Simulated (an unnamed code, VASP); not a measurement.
# Cross-check of Mo (free-standing triangular Mo monolayer, spacing 2.603 A) between VASP and the unnamed code, part 2 of 2

One calculation is typed for both programs; each brings its own data sets. How far apart do they land? The cell is taken from a series of runs on this material, whose earlier steps may have relaxed, scaled, displaced or heated it; both programs get it as it stands.

VASP 6.6.1 and the unnamed code.

So far: The structure; VASP: single point, PBE, pair 1; the unnamed code: single point, PBE, pair 1; Side by side; the unnamed code: single point, PBE, pair 2.

**6. VASP: single point, PBE, pair 2**

Level of this step: PBE; plane waves and PAW (Mo_sv) (VASP).

The same cell, functional, mesh and smearing now go to VASP, with its own data sets.

INCAR

```
SYSTEM = Mo
PREC = Accurate
ENCUT = 500
EDIFF = 1E-06
NELM = 120
ISMEAR = -1
SIGMA = 0.05
LREAL = .FALSE.
ALGO = Normal
GGA = PE
NBANDS = 13
LASPH = .TRUE.
LORBIT = 11
LWAVE = .FALSE.
LCHARG = .FALSE.
ISIF = 2
GGA_COMPAT = .FALSE.
```

POSCAR

```
Mo
1.0
    2.4279167700      0.0000000000      0.0000000000
   -1.2139583800      2.1026374800      0.0000000000
    0.0000000000      0.0000000000     14.0000000000
Mo
1
Direct
    0.0000000000      0.0000000000      0.5000000000
```

KPOINTS

```
Automatic mesh
0
Gamma
26 26 1
0 0 0
```

The projector-augmented-wave data sets are Mo_sv (PBE family, release 64).

Command:

```sh
$ mpirun -np 1 vasp_std
```

Numbers of over 12 decimals in the logs are rounded to 6 here.

The program printed:

```text
[... set-up lines as in an earlier step ...]
 entering main loop
       N       E                     dE             d eps       ncg     rms          rms(c)
DAV:   1     0.825308123301E+02    0.82531E+02   -0.89309E+03  2420   0.865E+02
DAV:   2    -0.686263096501E+01   -0.89393E+02   -0.84930E+02  2108   0.240E+02
DAV:   3    -0.865708170620E+01   -0.17945E+01   -0.16689E+01  2223   0.316E+01
DAV:   4    -0.867834714063E+01   -0.21265E-01   -0.21224E-01  2141   0.315E+00
[...]
DAV:  16    -0.817756231201E+01   -0.38554E-05   -0.97002E-08  1440   0.177E-03    0.213E-04
DAV:  17    -0.817756352542E+01   -0.12134E-05   -0.36916E-08  1390   0.566E-04    0.978E-05
DAV:  18    -0.817756384592E+01   -0.32050E-06   -0.15987E-08  1530   0.281E-04
   1 F= -.81775638E+01 E0= -.81712583E+01  d E =-.126112E-01
```

OUTCAR, selected parts (step 6):

```text
  Total        6.0220461      6.0220454     -0.0048859      0.0000000      0.0000000     -0.0000000
  in kB      134.9983395    134.9983239     -0.1095298      0.0000003      0.0000000     -0.0000000
  external PRESSURE =      89.9623779 kB  Pullay stress =       0.0000000 kB

 POSITION                                       TOTAL-FORCE (eV/Angst)
 -----------------------------------------------------------------------------------
      0.00000      0.00000      7.00000         0.000000      0.000000      0.000000
 -----------------------------------------------------------------------------------
    total drift:                               -0.000000     -0.000000      0.000000

  FREE ENERGIE OF THE ION-ELECTRON SYSTEM (eV)
  ---------------------------------------------------
  free  energy   TOTEN  =        -8.1775638459 eV

  energy  without entropy=       -8.1649526630  energy(sigma->0) =       -8.17125825

[... 1 part as in an earlier step ...]

[... 2 further parts left out ...]
[key lines of the parts left out:]
E-fermi :  -1.2705
```

**7. Differences**

The two programs side by side:

| quantity | unnamed code | VASP | difference |
| --- | --- | --- | --- |
| pressure (GPa) | 8.78 | 9.00 | -0.22 |

Where the cell holds vacuum, a pressure given here is an average over it and none of the material.

**8. VASP: single point, PBE, pair 3**

A single point takes one fixed geometry, so differences don't come from the geometry; what else differs is listed under the comparison.

INCAR is that of step 6.

POSCAR

```
Mo
1.0
    2.5237021300      0.0000000000      0.0000000000
   -1.2618510700      2.1855900400      0.0000000000
    0.0000000000      0.0000000000     14.0000000000
Mo
1
Direct
    0.0000000000      0.0000000000      0.5000000000
```

KPOINTS is that of step 6.

Command:

```sh
$ mpirun -np 1 vasp_std
```

The program printed:

```text
[... set-up lines as in an earlier step ...]
 entering main loop
       N       E                     dE             d eps       ncg     rms          rms(c)
DAV:   1     0.803334278657E+02    0.80333E+02   -0.88566E+03  2404   0.861E+02
DAV:   2    -0.702113844565E+01   -0.87355E+02   -0.82883E+02  2166   0.235E+02
DAV:   3    -0.899624539686E+01   -0.19751E+01   -0.17840E+01  2171   0.320E+01
DAV:   4    -0.902074998838E+01   -0.24505E-01   -0.24422E-01  2115   0.335E+00
[...]
DAV:  16    -0.848955495176E+01   -0.19063E-04   -0.10855E-06  1724   0.240E-03    0.383E-04
DAV:  17    -0.848955704116E+01   -0.20894E-05   -0.52793E-08  1465   0.772E-04    0.142E-04
DAV:  18    -0.848955741193E+01   -0.37076E-06   -0.21755E-08  1345   0.376E-04
   1 F= -.84895574E+01 E0= -.84835607E+01  d E =-.119935E-01
```

OUTCAR, selected parts (step 8):

```text
  Total        2.2010370      2.2010367     -0.0041650     -0.0000000      0.0000000      0.0000000
  in kB       45.6670637     45.6670589     -0.0864162     -0.0000001      0.0000000      0.0000000
  external PRESSURE =      30.4159021 kB  Pullay stress =       0.0000000 kB

  FREE ENERGIE OF THE ION-ELECTRON SYSTEM (eV)
  ---------------------------------------------------
  free  energy   TOTEN  =        -8.4895574119 eV

  energy  without entropy=       -8.4775639458  energy(sigma->0) =       -8.48356068

[... 2 parts as in an earlier step ...]

[... 2 further parts left out ...]
[key lines of the parts left out:]
E-fermi :  -1.5012
```

**9. The unnamed code: single point, PBE, pair 3**

The same cell, functional, mesh and smearing now go to the unnamed code.

The cell is taken from a series of runs on this material, whose earlier steps may have relaxed, scaled, displaced or heated it; both programs get it as it stands.

input.yaml

```yaml
crystal:
  lattice:
    - [2.52370213, 0.0, 0.0]
    - [-1.26185107, 2.18559004, 0.0]
    - [0.0, 0.0, 14.0]
  atoms:
    - { symbol: Mo, position: [0.0, 0.0, 0.5] }
kpoints:
  mp_grid: { grid: [26, 26, 1] }
hamiltonian:
  xc: pbe
  pseudopotentials: { kind: paw, paw: { folder: soft_1 } }
scf:
  occupations: { method: fermi_dirac, width: 0.05 }
  max_iter: 120
  convergence: { dr2_threshold: 1.0e-08 }
basis:
  ecutwfc: 420.0
output:
  stress: true
```

Command:

```sh
$ dft run input.yaml --threads 1 --pin off --max-ram 2560MiB --backend cpu --events-out ev --progress --plain --runs-dir out
```

The program printed:

```text
[...]
Crystal: 1 atoms, lattice volume = 77.221 Å³
Basis set: ecut = 420 eV, 1529 PW (Γ)
Bands: 11, of which v1, the nominal top of the filled ones, is band 7 counted from 1 (6 counted from 0)
Symmetry: 24 space group operations
[...]
k-points: 70 of 676
[...]
SCF iter   1: F=—  HF=-4954.100466 eV  |F-HF|=—  |Δ(HF+E_count)|=         —  Δρ=4.07e-2  dr2=1.45e0  ethr=3.10e-3  ⟨swp⟩=8.0  Hψ=5707  notcnv=0
[...]
SCF iter   8: F=-4953.605938 eV  HF=-4953.605938 eV  |F-HF|=5.24e-9  |Δ(HF+E_count)|=   3.27e-8  Δρ=1.74e-6  dr2=2.96e-9  ethr=7.14e-11  ⟨swp⟩=6.0  Hψ=2910  notcnv=0
SCF 1 converged in 8 iterations: F = -4953.605938 eV  dr2 = 2.96e-9
[...]
SCF converged after 8 iterations
Free energy (F): -4953.605938 eV
[...]
Internal energy: -4953.594061 eV  (E = F + TS)
E sigma→0 (E₀):  -4953.600000 eV
Entropy (-TS):   -0.011877 eV (-11.877 meV/atom)
Fermi energy:    0.216425 eV
[...]
--- Stress (GPa, compression-positive) ---
        4.400125       0.000000       0.000000
        0.000000       4.400125       0.000000
        0.000000       0.000000      -0.000279
  P = ⅓ Tr σ = 2.9333 GPa (29.333 kbar)
```

Elapsed: 3.7 s, on 1 thread of Arm Neoverse V1, shared host; peak memory 0.33 GiB.

**10. Side by side**

The two programs side by side:

```csv
quantity,unnamed code,VASP,difference
pressure (GPa),2.93,3.04,-0.11
```

Where the cell holds vacuum, a pressure given here is an average over it and none of the material.

**11. What came out**

```json
{
 "difference in pressure (single point, PBE, pair 1)": "-0.47 GPa",
 "difference in pressure (single point, PBE, pair 2)": "-0.22 GPa",
 "difference in pressure (single point, PBE, pair 3)": "-0.11 GPa"
}
```

What this shows: The difference in pressure is -0.47 GPa (single point, PBE, pair 1), within the 1 GPa picked in this series as the mark of a large difference. 5 further pairs of this series are not shown here. How closely two codes agree says nothing of how well the functional describes the real material.

[Lines on the potential files, build, host, timing and source positions are cut from VASP's logs without a mark.]

[Logs are printed without paths, hosts, clocks, repeated set-up lines and the standing remarks that a program may print on its own settings, such as how far it seeks lower states.]

[Hosts, paths, dates, database ids (printed as entryN), source tags and the programs' standing remarks are cut or masked in the printed files.]

[VASP runs that did not converge can be left out without a line of their own.]
